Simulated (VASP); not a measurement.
Data:

```
NiSb
1.0
    1.98564    -3.43924    -0.06878
    1.98564     3.43924     0.06878
    0.00000     0.10323     5.16129
Ni Sb
2 2
Direct
  0.00000   0.00000   0.50000
  0.00000   0.00000   0.00000
  0.33341   0.66659   0.25003
  0.66659   0.33341   0.74997
```

These are PBE GGA, VASP's PBE PAW potentials (set 64) (plane waves; VASP 6.6.1) values and carry that method's errors. Settings: 480 eV cut-off, 8×8×6 Γ-centred mesh, first-order Methfessel-Paxton smearing of 0.10 eV, potentials Ni Sb.

Task: Give the stress tensor in GPa (positive for a compressed cell).

Result: 
```
 0.19   0.00   0.00
 0.00   0.47  -2.48
 0.00  -2.48   0.37
```
The pressure is its mean diagonal, 0.34 GPa.

The compound is NiSb in the NiAs type structure. This cell was strained or had an atom moved on purpose. Symmetry was kept, so distortions that lower it aren't found. The run is not spin-polarised, so no magnetic state was tried.
